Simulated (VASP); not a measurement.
# RaO2H2 in VASP: single point with PBE

Aim: the single point of RaO2H2 with PBE.

Program: VASP 6.6.1. These are calculated values, not measurements. Logs are shortened: lines on timing, memory, paths and dates and some standing lists are left out, and cuts for length are marked.

### Step 1. The cell of the first run

The cell holds a molecule in a box, 5 atoms: a = 9.340 Å, b = 11.230 Å, c = 14.060 Å, α = 90.00°, β = 90.00°, γ = 90.00°.

### Step 2. Single point, PBE

Input file INCAR:

```
  ALGO = Normal
  EDIFF = 1E-6
  ENCUT = 520
  GGA = PE
  GGA_COMPAT = F
  ISIF = 2
  ISMEAR = 0
  LASPH = T
  LCHARG = F
  LREAL = F
  LWAVE = F
  NBANDS = 20
  NELM = 120
  NELMDL = -8
  PREC = Accurate
  SIGMA = 0.01
```

Input file KPOINTS:

```
k-points
0
Gamma
  1 1 1
```

Input file POSCAR:

```
RaH2O2
1.0
    9.3400000000      0.0000000000      0.0000000000
    0.0000000000     11.2300000000      0.0000000000
    0.0000000000      0.0000000000     14.0600000000
Ra O H
1 2 2
Direct
    0.5187055700      0.4007123800      0.5099957300
    0.4952783700      0.5291015100      0.6422688500
    0.4952783700      0.5055155800      0.3650647200
    0.4817987200      0.5997088200      0.6799943100
    0.4817987200      0.5690837000      0.3200569000
```

Potentials or basis: VASP PAW PBE potentials, release 64 (Ra_sv, O, H).

Started as:

```bash
$ cat potpaw_PBE.64/Ra_sv/POTCAR potpaw_PBE.64/O/POTCAR potpaw_PBE.64/H/POTCAR > POTCAR
$ mpirun -np 1 vasp_gam > vasp.out
```

OUTCAR:

```text
EDIFF = 1E-6
   ENCUT = 520
   GGA = PE
   ISIF = 2
   ISMEAR = 0
   LASPH = T
   LREAL = F
   NELM = 120
   NELMDL = -8
   PREC = Accurate

 ion  position               nearest neighbor table
   1  0.519  0.401  0.510-   2 2.36   3 2.36
   2  0.495  0.529  0.642-   4 0.96   1 2.36
   3  0.495  0.506  0.365-   5 0.96   1 2.36
   4  0.482  0.600  0.680-   2 0.96
   5  0.482  0.569  0.320-   3 0.96

  LATTYP: Found a simple orthorhombic cell.
 ALAT       =     9.3400000000
 B/A-ratio  =     1.2023554604
 C/A-ratio  =     1.5053533191

  Lattice vectors:

 A1 = (   9.3400000000,   0.0000000000,   0.0000000000)
 A2 = (   0.0000000000,  11.2300000000,   0.0000000000)
 A3 = (   0.0000000000,   0.0000000000,  14.0600000000)

Analysis of symmetry for initial positions (statically):
=====================================================================
 Subroutine PRICEL returns:
 Original cell was already a primitive cell.

 Routine SETGRP: Setting up the symmetry group for a
 simple orthorhombic supercell.

 Subroutine GETGRP returns: Found  1 space group operations
 (whereof  1 operations were pure point group operations)
 out of a pool of  8 trial point group operations.

The static configuration has the point symmetry C_1 .

Analysis of symmetry for dynamics (positions and initial velocities):
=====================================================================
 Subroutine PRICEL returns:
 Original cell was already a primitive cell.

 Routine SETGRP: Setting up the symmetry group for a
 simple orthorhombic supercell.

 Subroutine GETGRP returns: Found  1 space group operations
 (whereof  1 operations were pure point group operations)
 out of a pool of  8 trial point group operations.

The dynamic configuration has the point symmetry C_1 .

 Subroutine INISYM returns: Found  1 space group operations
 (whereof  1 operations are pure point group operations),
 and found     1 'primitive' translations

----------------------------------------------------------------------------------------

                                     Primitive cell

  volume of cell :    1474.7281

  direct lattice vectors                    reciprocal lattice vectors
     9.340000000  0.000000000  0.000000000     0.107066381  0.000000000  0.000000000
     0.000000000 11.230000000  0.000000000     0.000000000  0.089047195  0.000000000
     0.000000000  0.000000000 14.060000000     0.000000000  0.000000000  0.071123755

  length of vectors
     9.340000000 11.230000000 14.060000000     0.107066381  0.089047195  0.071123755

  position of ions in fractional coordinates (direct lattice)
     0.518705570  0.400712380  0.509995730
     0.495278370  0.529101510  0.642268850
     0.495278370  0.505515580  0.365064720
     0.481798720  0.599708820  0.679994310
     0.481798720  0.569083700  0.320056900

  ion indices of the primitive-cell ions
   primitive index   ion index
                 1           1
                 2           2
                 3           3
                 4           4
                 5           5

----------------------------------------------------------------------------------------

 KPOINTS: k-points

Automatic generation of k-mesh.
 Grid dimensions read from file:
 generate k-points for:    1    1    1

 Generating k-lattice:

  Cartesian coordinates                     Fractional coordinates (reciprocal lattice)
     0.107066381  0.000000000  0.000000000     1.000000000  0.000000000  0.000000000
     0.000000000  0.089047195  0.000000000     0.000000000  1.000000000  0.000000000
     0.000000000  0.000000000  0.071123755     0.000000000  0.000000000  1.000000000

  Length of vectors
     0.107066381  0.089047195  0.071123755

  Shift w.r.t. Gamma in fractional coordinates (k-lattice)
     0.000000000  0.000000000  0.000000000

 Subroutine IBZKPT returns following result:
 ===========================================

 Found      1 irreducible k-points:

 Following reciprocal coordinates:
            Coordinates               Weight
  0.000000  0.000000  0.000000      1.000000
   k-points           NKPTS =      1   k-points in BZ     NKDIM =      1   number of bands    NBANDS=     20
   number of dos      NEDOS =    301   number of ions     NIONS =      5
   total plane-waves  NPLWV = 635040
   dimension x,y,z NGX =    70 NGY =   84 NGZ =  108
   dimension x,y,z NGXF=   140 NGYF=  168 NGZF=  216
   ions per type =               1   2   2
   NGX,Y,Z   is equivalent  to a cutoff of  12.46, 12.44, 12.77 a.u.
   NGXF,Y,Z  is equivalent  to a cutoff of  24.92, 24.87, 25.54 a.u.
 SYSTEM =  unknown system
   PREC   = accura    normal or accurate (medium, high low for compatibility)
   ISTART =      0    job   : 0-new  1-cont  2-samecut
   ICHARG =      2    charge: 1-file 2-atom 10-const
   ISPIN  =      1    spin polarized calculation?
   LNONCOLLINEAR =      F non collinear calculations
   LSORBIT =      F    spin-orbit coupling
   LASPH  =      T    aspherical Exc in radial PAW
   ENCUT  =  520.0 eV  38.22 Ry    6.18 a.u.  17.37 20.88 26.14*2*pi/ulx,y,z
   NELM   =    120;   NELMIN=  2; NELMDL= -8     # of ELM steps
   EDIFF  = 0.1E-05   stopping-criterion for ELM
   LREAL  =      F    real-space projection
   EDIFFG = 0.1E-04   stopping-criterion for IOM
   NSW    =      0    number of steps for IOM
   IBRION =     -1    ionic relax: 0-MD 1-quasi-New 2-CG
   NFREE  =      0    steps in history (QN), initial steepest desc. (CG)
   ISIF   =      2    stress and relaxation
   ISYM   =      2    0-nonsym 1-usesym 2-fastsym
   POTIM  = 0.5000    time-step for ionic-motion
   TEBEG  =    0.0;   TEEND  =   0.0 temperature during run
   PSTRESS=    0.0 pullay stress
   NELECT =      24.0000    total number of electrons
   NUPDOWN=      -1.0000    fix difference up-down
   EMIN   =  10.00;   EMAX   =-10.00  energy-range for DOS
   EFERMI =   0.00;   METHOD = LEGACY
   ISMEAR =     0;   SIGMA  =   0.01  broadening in eV -4-tet -1-fermi 0-gaus
   EFERMI_NEDOS =   21; number of points for ismear=-14 and -15
   IALGO  =     38    algorithm
   IMIX   =      4    mixing-type and parameters
     AMIX     =   0.40;   BMIX     =  1.00
     AMIX_MAG =   1.60;   BMIX_MAG =  1.00
  volume/ion in A,a.u.               =     294.95      1990.39
  Fermi-wavevector in a.u.,A,eV,Ry     =   0.414866  0.783983  2.341751  0.172114
  Thomas-Fermi vector in A             =   1.373434
   LORBIT       =      0    0 simple, 1 ext, 2 COOP (PROOUT), +10 PAW based schemes
   GGA     = PE    functional components
   LHFCALC =     F    Hartree Fock is set to
   AEXX    =    0.0000 exact exchange contribution
   IVDW    =     0    specifies the selected vdW correction
   LEPSILON=     F    determine dielectric tensor
   LRPA    =     F    only Hartree local field effects (RPA)
 non-spin polarized calculation
 Gauss-broadening in eV      SIGMA  =   0.01
  energy-cutoff  :      520.00
  volume of cell :     1474.73
 maximum number of plane-waves:     19860
 NGX is ok and might be reduce to    70
   NGX = 35   NGY = 41   NGZ = 53

 number of electron      23.9999998 magnetization

 Free energy of the ion-electron system (eV)
  ---------------------------------------------------
  ext. energy  EPLUGINS =         0.00000000
  ---------------------------------------------------
  free energy    TOTEN  =       -24.04268784 eV

  energy without entropy =      -24.04268784  energy(sigma->0) =      -24.04268784

 E-fermi :  -4.7602     XC(G=0):  -1.0222

 val. band max:       -4.8153797397   @ k =   0.0000   0.0000   0.0000
 cond. band min:      -1.6141425415   @ k =   0.0000   0.0000   0.0000
 fundamental gap:      3.2012371982
 Fermi energy:        -4.7601616356

 k-point     1 :       0.0000    0.0000    0.0000
  band No.  band energies     occupation
      1     -32.8495      2.00000
      2     -21.3791      2.00000
      3     -21.2535      2.00000
      4     -14.8422      2.00000
      5     -14.7003      2.00000
      6     -14.6819      2.00000
[... 12 lines left out ...]
     19       0.8286      0.00000
     20       0.9185      0.00000

------------------------ aborting loop because EDIFF is reached ----------------------------------------

  FORCE on cell =-STRESS in cart. coord.  units (eV):
  Direction    XX          YY          ZZ          XY          YZ          ZX
  --------------------------------------------------------------------------------------
  -------------------------------------------------------------------------------------
  Total       -0.0164019     -0.5642056     -0.9747948      0.0457283     -0.0261914     -0.0045288
  in kB       -0.0178194     -0.6129655     -1.0590388      0.0496802     -0.0284549     -0.0049202
  external PRESSURE =      -0.5632745 kB  Pullay stress =       0.0000000 kB

 VOLUME and BASIS-vectors are now :
 -----------------------------------------------------------------------------
  energy-cutoff  :      520.00
  volume of cell :     1474.73
      direct lattice vectors                 reciprocal lattice vectors
     9.340000000  0.000000000  0.000000000     0.107066381  0.000000000  0.000000000
     0.000000000 11.230000000  0.000000000     0.000000000  0.089047195  0.000000000
     0.000000000  0.000000000 14.060000000     0.000000000  0.000000000  0.071123755

 POSITION                                       TOTAL-FORCE (eV/Angst)
 -----------------------------------------------------------------------------------
      4.84471      4.50000      7.17054        -0.076235      0.530965     -0.044444
      4.62590      5.94181      9.03030         0.073321     -0.501657     -0.418580
      4.62590      5.67694      5.13281         0.073492     -0.448760      0.491224
      4.50000      6.73473      9.56072        -0.035535      0.220224      0.159454
      4.50000      6.39081      4.50000        -0.035044      0.199228     -0.187655
 -----------------------------------------------------------------------------------
    total drift:                                0.000921     -0.001169      0.000877

  FREE ENERGIE OF THE ION-ELECTRON SYSTEM (eV)
  ---------------------------------------------------
  free  energy   TOTEN  =       -24.0426878435 eV

  energy  without entropy=      -24.0426878435  energy(sigma->0) =      -24.04268784
```

Wall time 2.1 min (1 thread of AMD EPYC 7R13 (Zen 3), shared host); peak memory 1.1 GiB.

Results:

- Free energy: -24.0427 eV
- Largest force: 0.669 eV/Å
- Gap between the frontier levels: 3.20 eV

Forces in eV/Å, atoms in the order of the input:
```
Ra  -0.076  0.531 -0.044
O    0.073 -0.502 -0.419
O    0.073 -0.449  0.491
H   -0.036  0.220  0.159
H   -0.035  0.199 -0.188
```

Levels at points of the mesh, in eV from the valence-band top:
| k point | band 8 | band 9 | band 10 | band 11 | band 12 | band 13 | band 14 | band 15 | band 16 | band 17 |
| --- | --- | --- | --- | --- | --- | --- | --- | --- | --- | --- |
| (0.00, 0.00, 0.00) | -3.20 | -0.16 | -0.06 | -0.01 | 0.00 | 3.20 | 4.72 | 4.86 | 5.01 | 5.02 |

Caveat: spin-orbit coupling is left out, which moves the levels of the heavy elements.
